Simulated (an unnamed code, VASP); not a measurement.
**Cross-check of HfS2 (1T HfS2 monolayer) between VASP and the unnamed code**

Wanted: the spread between two codes on one cell, functional and k mesh. Of the first pair: The structure shown is the start of the unnamed-code relaxation below; VASP solves that cell, so the two are compared at the walk's first step.

Method: plane waves, with VASP 6.6.1 beside it; PBE, in the unnamed code.

## 1. The starting structure

The cell holds 3 atoms: 1 Hf and 2 S. Its edges and angles: a = 3.842 Å, b = 3.842 Å, c = 16.230 Å, α = 90.0°, β = 90.0°, γ = 120.0°. As first built, before any earlier steps moved the atoms or strained the cell (in the runner's words): own sheet built from covalent radii; start for a relaxation. Vacuum lies along c.

## 2. The unnamed code: relaxation, PBE

The unnamed code runs on its PAW soft_1 files.

The two programs are compared at the cell with which this relaxation starts, whose forces are those of its first step.

File input.yaml:

```yaml
crystal:
  lattice:
    - [3.8416, 0.0, 0.0]
    - [-1.9208, 3.326923, 0.0]
    - [0.0, 0.0, 16.23]
  atoms:
    - { symbol: Hf, position: [0.0, 0.0, 0.5] }
    - { symbol: S, position: [0.33333333, 0.66666667, 0.5995455] }
    - { symbol: S, position: [0.66666667, 0.33333333, 0.4004545] }
kpoints:
  mp_grid: { grid: [5, 5, 1] }
scf:
  occupations: { method: fermi_dirac, width: 0.05 }
  max_iter: 100
  lower_state_search: "off"
hamiltonian:
  xc: pbe
  pseudopotentials: { kind: paw, paw: { folder: soft_1 } }
relax:
  adjacent_minimum: "off"
  f_tol: 0.05
  max_steps: 40
  cell: { fix: [c, alpha, beta] }
```

The run is started by

```bash
> dft run input.yaml --threads 4 --pin off --max-ram 10240MiB --backend cpu --events-out ev --progress --plain --runs-dir out
```

Numbers of over 12 decimals in the logs are rounded to 6 here.

Output:

```text
Engine: dft, aarch64-unknown-linux-gnu
Pseudopotentials: kind: paw
Pseudopotential: Hf, paw, valence charge 26, recommended cutoff 420 eV (normal), soft_1/Hf.paw
Pseudopotential: S, paw, valence charge 6, recommended cutoff 420 eV (normal), soft_1/S.paw
Functional definition: PBE
  parameter kappa = 0.804
  parameter beta = 0.066725
  exchange = pbe_x(kappa = kappa, mu = beta*pi^2/3)
  correlation = pbe_c(beta = beta)
Crystal: 3 atoms, lattice volume = 207.431 Å³
Basis set: ecut = 420 eV, 4015 PW (Γ), exchange–correlation on 54×54×240 points (8 copies of the dense FFT grid, shifted against one another)
Bands: 23, of which v1, the nominal top of the filled ones, is band 19 counted from 1 (18 counted from 0)
Symmetry: 12 space group operations
Space group: P-3m1 (ITA 164), of the structure as read, at distance tolerance 5.9e-5 Å
k-points: 5 of 25
Non-local potential: Hf, projectors of the file, l = 0: 3, l = 1: 2, l = 2: 2, l = 3: 3
Non-local potential: S, projectors of the file, l = 0: 2, l = 1: 2, l = 2: 1
PAW form: soft (Blöchl's): semilocal exchange-correlation on the pseudo side does not see the compensation charge
PAW one-centre angular grid: Hf, 590 points (default); XC on 64 Gauss nodes
PAW one-centre angular grid: S, 110 points (default); XC on 64 Gauss nodes
Initial density: superposition of atomic densities (neutral atoms: chi_scale 0, normalization atom)
Initial wavefunctions: pseudopotential atomic-orbital guess
Functional: x = pbe(κ = 0.804, μ = 0.219515), c = pbe(β = 0.066725)
SCF iter   1: F=—  HF=-17531.600560 eV  |F-HF|=—  |Δ(HF+E_count)|=         —  Δρ=3.34e-2  dr2=5.36e0  ethr=3.10e-3  ⟨swp⟩=9.0  Hψ=615  notcnv=0
preconditioner: auto → Resta (q_TF=auto, 2.056 Å⁻¹)  ε∞=2.6  [insulator: Δε(μ)=2.604 eV  Ē_g=11.227 eV  σ=0.050 eV  W_gap=1.00  n_scr=40 (ndim 8)  ℏωp=14.1 eV  f_vac=0.601  D(μ)=0.00/eV (n_scr^D=0)  ε∞_Penn≈2.6  vacuum switching on, ρ_ref=9.1e-3 e/Å³]
SCF iter   2: F=—  HF=-17530.387204 eV  |F-HF|=—  |Δ(HF+E_count)|=    1.21e0  Δρ=1.44e-2  dr2=6.95e-1  ethr=3.10e-3  ⟨swp⟩=4.0  Hψ=296  notcnv=0
SCF iter   3: F=—  HF=-17530.265247 eV  |F-HF|=—  |Δ(HF+E_count)|=   1.22e-1  Δρ=7.72e-3  dr2=1.18e-1  ethr=1.83e-3  ⟨swp⟩=3.4  Hψ=230  notcnv=0
SCF iter   4: F=—  HF=-17530.259733 eV  |F-HF|=—  |Δ(HF+E_count)|=   5.51e-3  Δρ=3.02e-3  dr2=1.24e-2  ethr=3.10e-4  ⟨swp⟩=3.6  Hψ=245  notcnv=0
SCF iter   5: F=—  HF=-17530.260177 eV  |F-HF|=—  |Δ(HF+E_count)|=   4.44e-4  Δρ=6.52e-4  dr2=8.32e-4  ethr=3.27e-5  ⟨swp⟩=3.0  Hψ=245  notcnv=0
SCF iter   6: F=—  HF=-17530.260122 eV  |F-HF|=—  |Δ(HF+E_count)|=   5.50e-5  Δρ=1.75e-4  dr2=9.05e-5  ethr=2.19e-6  ⟨swp⟩=2.0  Hψ=209  notcnv=0
SCF iter   7: F=—  HF=-17530.260150 eV  |F-HF|=—  |Δ(HF+E_count)|=   2.89e-5  Δρ=4.80e-5  dr2=6.49e-6  ethr=2.38e-7  ⟨swp⟩=2.0  Hψ=154  notcnv=0
SCF iter   8: F=—  HF=-17530.260154 eV  |F-HF|=—  |Δ(HF+E_count)|=   3.47e-6  Δρ=2.34e-5  dr2=3.12e-6  ethr=1.71e-8  ⟨swp⟩=2.2  Hψ=206  notcnv=0
SCF iter   9: F=—  HF=-17530.260153 eV  |F-HF|=—  |Δ(HF+E_count)|=   5.29e-7  Δρ=6.95e-6  dr2=2.68e-7  ethr=8.21e-9  ⟨swp⟩=2.0  Hψ=133  notcnv=0
SCF iter  10: F=-17530.260153 eV  HF=-17530.260153 eV  |F-HF|=6.92e-9  |Δ(HF+E_count)|=   4.67e-8  Δρ=1.20e-6  dr2=8.15e-9  ethr=2.63e-10  ⟨swp⟩=5.0  Hψ=449  notcnv=0
SCF 1 converged in 10 iterations: F = -17530.260153 eV  dr2 = 8.15e-9
  greatest PAW one-centre occupation: 0.999 electrons in one spin orbital (limit 2), on the Hf atom at site 0 (counted from 0), in its partial waves of l = 0
relax step   1: F+E_penalty+E_count = -17530.26015335 eV  Δ(F+E_penalty+E_count) = +0.000e0 eV  max|allowed force component| = 2.245e0 eV/Å  Δτ_max = 0.0000 Å  P = -5.079 GPa  Ω = 207.431 Å³  fix = [c, alpha, beta]  reactions: c -5.602 GPa  (10 SCF iters, dr2 threshold 1.00e-7 eV, accepted)
[...]
relax step   2: F+E_penalty+E_count = -17530.93345522 eV  Δ(F+E_penalty+E_count) = -6.733e-1 eV  max|allowed force component| = 3.631e-1 eV/Å  Δτ_max = 0.1969 Å  P = -1.770 GPa  Ω = 201.402 Å³  energy of the carried Pulay correction = +2.835e-4 eV  fix = [c, alpha, beta]  reactions: c -0.820 GPa  (7 SCF iters, dr2 threshold 3.00e-7 eV, accepted)
[...]
relax step   3: F+E_penalty+E_count = -17531.01516611 eV  Δ(F+E_penalty+E_count) = -8.171e-2 eV  max|allowed force component| = 2.862e-1 eV/Å  Δτ_max = 0.0004 Å  P = +0.560 GPa  Ω = 187.801 Å³  energy of the carried Pulay correction = +9.550e-4 eV  fix = [c, alpha, beta]  reactions: c +0.693 GPa  (7 SCF iters, dr2 threshold 3.00e-7 eV, accepted)
[...]
relax step   4: F+E_penalty+E_count = -17531.02216477 eV  Δ(F+E_penalty+E_count) = -6.999e-3 eV  max|allowed force component| = 2.511e-2 eV/Å  Δτ_max = 0.0242 Å  P = -0.049 GPa  Ω = 188.336 Å³  energy of the carried Pulay correction = +9.277e-4 eV  fix = [c, alpha, beta]  reactions: c -0.061 GPa  (6 SCF iters, dr2 threshold 3.00e-7 eV, accepted)
[...]
relax step   5: F+E_penalty+E_count = -17531.02122698 eV  Δ(F+E_penalty+E_count) = +9.378e-4 eV  max|allowed force component| = 2.431e-2 eV/Å  Δτ_max = 0.0000 Å  P = -0.049 GPa  Ω = 188.336 Å³  fix = [c, alpha, beta]  reactions: c -0.060 GPa  stress off target by 4.34e-2 GPa on what of the cell is left free  SCF on the basis re-selected at this cell (its energy is not comparable with the rows above)  (7 SCF iters)
basis re-selected at this cell: Δ(F+E_penalty+E_count) = +9.378e-4 eV, ΔP = -0.000 GPa vs the last step (what re-selecting the basis moved, of the pressure what is left beyond the Pulay correction that the steps carried, after the strain that the cell walked since its last selection, with what the two solves' SCF thresholds leave and, on support functions, any second-order correction that the steps lacked; it is no measure of the basis error at this ecutwfc). The dense FFT grid was sized anew with the basis: this SCF ran on 25×25×120 points, the steps before it on 27×27×120, so part of this shift can come from that change (see relax.cell in the input reference). [rest of the remark cut]
SCF converged after 7 iterations
Free energy (F): -17531.021227 eV
Harris-Foulkes:  -17531.021227 eV  (|F-HF|=1.82e-11)
Internal energy: -17531.021227 eV  (E = F + TS)
E sigma→0 (E₀):  -17531.021227 eV
Entropy (-TS):   -0.000000 eV (-0.000 meV/atom)
Fermi energy:    -0.503419 eV
--- Per-component energies (eV) ---
  E_band       = -592.970499
  E_kinetic    = 614.743172
  E_local      = -26943.497690  (includes V_loc(G=0)·N_el)
  E_nonlocal   = 129.913355
  E_hartree    = 13051.488266
  E_xc         = -443.352120
  E_vxc        = -418.796124  (∫ρ·V_xc dr)
  E_paw        = -8914.557111  (= ΣΔE_a)
  E_vpaw       = -78.310069  (= ΣTr[D̂ρ^β])
  E_aug_tail   = 0.000082  (compensation charges beyond the density's cutoff)
  E_ewald      = 4974.240821
  E_smearing   = -0.000000  (= −TS)
  E_closure    = 0.000000  (closes the sum)
  Σ components = -17531.021227   (vs F -17531.021227, Δ=0.00e0)
--- Forces (eV/Å), atoms counted from 1 ---
  atom   1  Hf     0.00000000    -0.00000000     0.00000000
  atom   2  S     -0.00000000     0.00000000    -0.02430688
  atom   3  S      0.00000000    -0.00000000     0.02430688
  max |Σ_I F_I| component: 6.94e-18 eV/Å
--- Stress (GPa, compression-positive) ---
       -0.043355      -0.000000      -0.000000
        0.000000      -0.043355      -0.000000
       -0.000000      -0.000000      -0.059796
  P = ⅓ Tr σ = -0.0488 GPa (-0.488 kbar)
--- Relaxed structure (4 steps of the walk, 4 accepted, 1 SCFs on fresh bases) ---
  F+E_penalty+E_count = -17531.02122698 eV   max|allowed force component| = 2.431e-2 eV/Å   (the final SCF, on the basis selected at the relaxed cell)
  cell:  # Å, volume = 188.3357 Å³
    - [3.660511, 0.0, 0]
    - [-1.830255, 3.170095, 0]
    - [0, 0, 16.23]
  atoms:
    - { symbol: Hf, position: [0, 0, 0.5] }
    - { symbol: S, position: [0.333333, 0.666667, 0.588931] }
    - { symbol: S, position: [0.666667, 0.333333, 0.411069] }
```

Elapsed: 2.3 s, on 4 threads of Arm Neoverse V2, shared host; peak memory 0.47 GiB.

## 3. VASP: single point, PBE, start cell, pair 1

The same cell, functional, mesh and smearing now go to VASP, with its own data sets.

Lines of VASP's logs that name or quote its potential files are left out.

File INCAR:

```
SYSTEM = HfS2
PREC = Accurate
ENCUT = 400
EDIFF = 1E-06
NELM = 120
ISMEAR = -1
SIGMA = 0.05
LREAL = .FALSE.
ALGO = Normal
GGA = PE
NBANDS = 17
LASPH = .TRUE.
LORBIT = 11
LWAVE = .FALSE.
LCHARG = .FALSE.
ISIF = 2
GGA_COMPAT = .FALSE.
EFERMI = MIDGAP
```

File POSCAR:

```
HfS2
1.0
    3.8416000000      0.0000000000      0.0000000000
   -1.9208000000      3.3269230000      0.0000000000
    0.0000000000      0.0000000000     16.2300000000
Hf S
1 2
Direct
    0.0000000000      0.0000000000      0.5000000000
    0.3333333834      0.6666667669      0.5995454713
    0.6666666166      0.3333332331      0.4004545287
```

File KPOINTS:

```
Automatic mesh
0
Gamma
5 5 1
0 0 0
```

Potentials, in the order of the species: Hf_pv and S (PBE family, release 64).

The run is started by

```bash
> mpirun -np 1 vasp_std
```

Output:

```text
[banner, memory and clock lines left out]
running    1 mpi-ranks, on    1 nodes
 distrk:  each k-point on    1 cores,    1 groups
 distr:  one band on    1 cores,    1 groups

 POSCAR found type information on POSCAR HfS
 POSCAR found :  2 types and       3 ions
 LDA part: xc-table for (Slater+PW92), standard interpolation
 POSCAR, INCAR and KPOINTS ok, starting setup
 FFT: planning ... GRIDC
 FFT: planning ... GRID_SOFT
 FFT: planning ... GRID
 WAVECAR not read
 entering main loop
       N       E                     dE             d eps       ncg     rms          rms(c)
DAV:   1     0.857889970057E+02    0.85789E+02   -0.86448E+03   210   0.792E+02
DAV:   2    -0.148350357630E+02   -0.10062E+03   -0.97571E+02   217   0.170E+02
DAV:   3    -0.244974357544E+02   -0.96624E+01   -0.96159E+01   218   0.503E+01
DAV:   4    -0.246799114950E+02   -0.18248E+00   -0.18198E+00   251   0.824E+00
DAV:   5    -0.246846077982E+02   -0.46963E-02   -0.46933E-02   235   0.126E+00    0.322E+01
DAV:   6    -0.221788301437E+02    0.25058E+01   -0.70649E+00   233   0.121E+01    0.289E+01
DAV:   7    -0.220907101813E+02    0.88120E-01   -0.11506E+00   243   0.616E+00    0.829E+00
DAV:   8    -0.220958169472E+02   -0.51068E-02   -0.76193E-02   236   0.149E+00    0.103E+00
DAV:   9    -0.220889444414E+02    0.68725E-02   -0.22976E-02   220   0.822E-01    0.411E-01
DAV:  10    -0.220889488570E+02   -0.44156E-05   -0.67777E-03   228   0.426E-01    0.179E-01
DAV:  11    -0.220888492488E+02    0.99608E-04   -0.55016E-04   219   0.128E-01    0.902E-02
DAV:  12    -0.220888484688E+02    0.78001E-06   -0.15218E-04   211   0.621E-02    0.938E-02
DAV:  13    -0.220888658548E+02   -0.17386E-04   -0.42561E-05   217   0.331E-02    0.317E-02
DAV:  14    -0.220889026481E+02   -0.36793E-04   -0.14946E-05   210   0.186E-02    0.254E-02
DAV:  15    -0.220889502426E+02   -0.47594E-04   -0.22993E-05   226   0.165E-02    0.236E-02
DAV:  16    -0.220889778663E+02   -0.27624E-04   -0.92439E-07   196   0.505E-03    0.106E-02
DAV:  17    -0.220890059241E+02   -0.28058E-04   -0.17777E-06   176   0.662E-03    0.758E-03
DAV:  18    -0.220890246349E+02   -0.18711E-04   -0.37255E-07   170   0.309E-03    0.154E-03
DAV:  19    -0.220890357215E+02   -0.11087E-04   -0.26583E-07   176   0.175E-03    0.853E-04
DAV:  20    -0.220890376414E+02   -0.19199E-05   -0.56627E-08   142   0.764E-04    0.168E-04
DAV:  21    -0.220890385878E+02   -0.94639E-06   -0.38117E-08   156   0.586E-04
   1 F= -.22089039E+02 E0= -.22089038E+02  d E =-.184608E-05
```

From OUTCAR (step 3):

```text
ion  position               nearest neighbor table
   1  0.000  0.000  0.500-   2 2.74   3 2.74   3 2.74   2 2.74   3 2.74   2 2.74
   2  0.333  0.667  0.600-   1 2.74   1 2.74   1 2.74
   3  0.667  0.333  0.400-   1 2.74   1 2.74   1 2.74

  LATTYP: Found a hexagonal cell.
 ALAT       =     3.8416000000
 C/A-ratio  =     4.2248021658

 Subroutine GETGRP returns: Found 12 space group operations
 (whereof 12 operations were pure point group operations)

The static configuration has the point symmetry D_3d.

 Found      5 irreducible k-points:

   k-points           NKPTS =      5   k-points in BZ     NKDIM =      5   number of bands    NBANDS=     17

   dimension x,y,z NGX =    28 NGY =   28 NGZ =  108
   dimension x,y,z NGXF=    56 NGYF=   56 NGZF=  216

   ENCUT  =  400.0 eV  29.40 Ry    5.42 a.u.   6.26  6.26 26.47*2*pi/ulx,y,z

   NELECT =      22.0000    total number of electrons

 k-points in reciprocal lattice and weights: Automatic mesh
   0.00000000  0.00000000  0.00000000       0.040
   0.20000000 -0.00000000  0.00000000       0.240
   0.40000000  0.00000000  0.00000000       0.240
   0.20000000  0.20000000  0.00000000       0.240
   0.40000000  0.20000000  0.00000000       0.240

 average (electrostatic) potential at core
       1 -46.7774       2 -93.6127       3 -93.6127

 E-fermi :  -2.7680

 k-point     1 :       0.0000    0.0000    0.0000
  band No.  band energies     occupation
    ...
      7      -5.2014      2.00000
      8      -5.2014      2.00000
      9      -4.0738      2.00000
     10      -3.3504      1.99998
     11      -3.3504      1.99998
     12      -1.4006      0.00000
     13      -1.4006      0.00000
     14      -1.1110      0.00000
     15       1.1037      0.00000
     16       1.1939      0.00000
    ...

 k-point     2 :       0.2000   -0.0000    0.0000
  band No.  band energies     occupation
    ...
      7      -5.7591      2.00000
      8      -5.0978      2.00000
      9      -4.8505      2.00000
     10      -3.8718      2.00000
     11      -3.8454      2.00000
     12      -1.6727      0.00000
     13      -0.7330      0.00000
     14      -0.5020      0.00000
     15       0.7707      0.00000
     16       1.2181      0.00000
    ...

 k-point     3 :       0.4000    0.0000    0.0000
  band No.  band energies     occupation
    ...
      7      -5.9204      2.00000
      8      -5.2723      2.00000
      9      -5.1224      2.00000
     10      -4.4044      2.00000
     11      -4.1738      2.00000
     12      -2.1307      0.00001
     13      -0.0317      0.00000
     14       0.0902      0.00000
     15       1.5333      0.00000
     16       1.8609      0.00000
    ...

  Total       -6.4769197     -6.4769189     -7.4485382      0.0000000      0.0000000      0.0000000
  in kB      -50.0271406    -50.0271349    -57.5318338      0.0000000      0.0000000      0.0000000
  external PRESSURE =     -52.5287031 kB  Pullay stress =       0.0000000 kB

  energy-cutoff  :      400.00
  volume of cell :      207.43
      direct lattice vectors                 reciprocal lattice vectors
     3.841600000  0.000000000  0.000000000     0.260308205  0.150289021  0.000000000
    -1.920800000  3.326923000  0.000000000     0.000000000  0.300578042  0.000000000
     0.000000000  0.000000000 16.230000000     0.000000000  0.000000000  0.061614295

 POSITION                                       TOTAL-FORCE (eV/Angst)
 -----------------------------------------------------------------------------------
      0.00000      0.00000      8.11500        -0.000000      0.000000      0.000000
     -0.00000      2.21795      9.73062         0.000000     -0.000000     -2.299225
      1.92080      1.10897      6.49938        -0.000000      0.000000      2.299225
 -----------------------------------------------------------------------------------
    total drift:                               -0.000000     -0.000000      0.000000

  FREE ENERGIE OF THE ION-ELECTRON SYSTEM (eV)
  ---------------------------------------------------
  free  energy   TOTEN  =       -22.0890385878 eV

  energy  without entropy=      -22.0890367417  energy(sigma->0) =      -22.08903766

 total charge
# of ion       s       p       d       tot
------------------------------------------
    1        0.278   6.351   1.188   7.817
    2        1.346   2.322   0.000   3.669
    3        1.346   2.322   0.000   3.669
--------------------------------------------------
tot          2.971  10.996   1.188  15.155

[... 2 further parts left out ...]
```

## 4. Side by side

Known differences besides the potentials themselves: the data sets hold 38 valence electrons in the unnamed code (on its PAW soft_1 files) and 22 in VASP; the cutoff is 420 eV in the unnamed code and 400 eV in VASP. Total energies have different zeros and are not compared.

Forces (eV/Å; atoms numbered as in POSCAR):

| atom | unnamed code x, y, z | VASP x, y, z |
| --- | --- | --- |
| Hf1 | 0.000, 0.000, 0.000 | 0.000, 0.000, 0.000 |
| S2 | 0.000, 0.000, -2.245 | 0.000, 0.000, -2.299 |
| S3 | 0.000, 0.000, 2.245 | 0.000, 0.000, 2.299 |

The forces differ by 26 meV/Å r.m.s., which is 2.4 % of the r.m.s. force of 1.084 eV/Å (both taken over all components). Where the cell holds vacuum, a pressure given here is an average over it and none of the material.

## 5. The unnamed code: relaxation, PBE

This run makes the geometry at which the two programs are then compared.

The structure compared here is the end of the unnamed-code relaxation.

This is the run of step 2 again, met here at its other cell.

## 6. VASP: single point, PBE, cell relaxed in part, pair 2

The same cell, functional, mesh and smearing now go to VASP, with its own data sets.

INCAR: that of step 3 with these lines changed.

```diff
@@ -2,3 +2,3 @@
 PREC = Accurate
-ENCUT = 400
+ENCUT = 500
 EDIFF = 1E-06
```

File POSCAR:

```
HfS2
1.0
    3.6605109154      0.0000000000      0.0000000000
   -1.8302554577      3.1700954436      0.0000000000
    0.0000000000      0.0000000000     16.2300000000
Hf S
1 2
Direct
    0.0000000000      0.0000000000      0.5000000000
    0.3333333333      0.6666666667      0.5889313554
    0.6666666667      0.3333333333      0.4110686446
```

KPOINTS is that of step 3.

The run is started by

```bash
> mpirun -np 1 vasp_std
```

Output:

```text
[... set-up lines as in an earlier step ...]
 entering main loop
       N       E                     dE             d eps       ncg     rms          rms(c)
DAV:   1     0.100478935409E+03    0.10048E+03   -0.10172E+04   210   0.981E+02
DAV:   2    -0.145862020504E+02   -0.11507E+03   -0.11231E+03   207   0.195E+02
DAV:   3    -0.246494750243E+02   -0.10063E+02   -0.10025E+02   250   0.539E+01
DAV:   4    -0.248289934588E+02   -0.17952E+00   -0.17916E+00   243   0.820E+00
[...]
DAV:  19    -0.228954419247E+02   -0.13266E-04   -0.83689E-07   186   0.288E-03    0.215E-03
DAV:  20    -0.228954433771E+02   -0.14525E-05   -0.90535E-08   192   0.121E-03    0.502E-04
DAV:  21    -0.228954440173E+02   -0.64017E-06   -0.26886E-08   164   0.589E-04
   1 F= -.22895444E+02 E0= -.22895444E+02  d E =-.371174E-06
```

OUTCAR, selected parts (step 6):

```text
  Total       -0.3257361     -0.3257361     -0.2862776     -0.0000000      0.0000000      0.0000000
  in kB       -2.7710474     -2.7710474     -2.4353727     -0.0000000      0.0000000      0.0000000
  external PRESSURE =      -2.6591559 kB  Pullay stress =       0.0000000 kB

 POSITION                                       TOTAL-FORCE (eV/Angst)
 -----------------------------------------------------------------------------------
      0.00000      0.00000      8.11500         0.000000      0.000000      0.000000
     -0.00000      2.11340      9.55836         0.000000     -0.000000     -0.091374
      1.83026      1.05670      6.67164        -0.000000      0.000000      0.091374
 -----------------------------------------------------------------------------------
    total drift:                               -0.000000      0.000000      0.000000

  FREE ENERGIE OF THE ION-ELECTRON SYSTEM (eV)
  ---------------------------------------------------
  free  energy   TOTEN  =       -22.8954440173 eV

  energy  without entropy=      -22.8954436461  energy(sigma->0) =      -22.89544383

[... 1 part as in an earlier step ...]

[... 2 further parts left out ...]
[key lines of the parts left out:]
E-fermi :  -2.3452
```

[end of part 1 of 2]

[Lines on the potential files, build, host, timing and source positions are cut from VASP's logs without a mark.]

[Logs are printed without paths, hosts, clocks, repeated set-up lines and the standing remarks that a program may print on its own settings, such as how far it seeks lower states.]

[Hosts, paths, dates, database ids (printed as entryN), source tags and the programs' standing remarks are cut or masked in the printed files.]

[VASP runs that did not converge can be left out without a line of their own.]
